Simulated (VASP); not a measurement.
Given:

```
CELL_PARAMETERS angstrom
      0.00000     2.29784     2.29784
      2.29784     0.00000     2.29784
      2.29784     2.29784     0.00000
ATOMIC_POSITIONS crystal
  Zr 0.00000 0.00000 0.00000
  N  0.50000 0.50000 0.50000
```

Computed with PBE GGA, VASP's PBE PAW potentials (set 64) (plane waves; VASP 6.6.1). Run with 600 eV cut-off, 12×12×12 Γ-centred mesh, first-order Methfessel-Paxton smearing of 0.10 eV, potentials Zr_sv N.

Each relaxation starts from this cell; other phases were not tried.

Task: The cell is relaxed at 5 GPa. What happens?

Result: The volume per atom goes from 12.13 to 11.90 Å³ (-1.9 %), and the cell becomes a = 4.566 Å, b = 4.566 Å, c = 4.566 Å, α = 90.00°, β = 90.00°, γ = 90.00°, space group Fm-3m.

Task: The cell is relaxed at 15 GPa. What happens?

Result: The volume per atom goes from 12.13 to 11.50 Å³ (-5.2 %), and the cell becomes a = b = c = 4.5142 Å, α = β = γ = 90.00°, space group Fm-3m.

Failed runs are left out, and for metals the shear rows, which the mesh's noise covers.

The compound is ZrN in the rock salt structure. The electron count is odd and the run is not spin-polarised, which forces a metal.
